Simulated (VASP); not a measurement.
Consider the following.

```yaml
crystal:
  lattice:
    - [0.00000, 3.04910, 2.96354]
    - [3.03132, 0.00000, 2.96354]
    - [3.03132, 3.04910, 0.00000]
  atoms:
    - { symbol: Hg, position: [0.00000, 0.00000, 0.00000] }
    - { symbol: Se, position: [0.24117, 0.25883, 0.25883] }
```

Calculation: PBE GGA, VASP's PBE PAW potentials (set 64) (plane waves; VASP). Run with 400 eV cut-off, 7×7×7 Γ-centred mesh, Gaussian smearing of 0.050 eV, potentials Hg Se.

Give the stress tensor in GPa (positive for a compressed cell).

```
 6.69   0.00   0.00
 0.00   6.74  -1.25
 0.00  -1.25   6.91
```
The pressure is its mean diagonal, 6.78 GPa.

The compound is HgSe in the zinc blende structure. The cell was not relaxed at this level, atoms are displaced from their ideal sites.
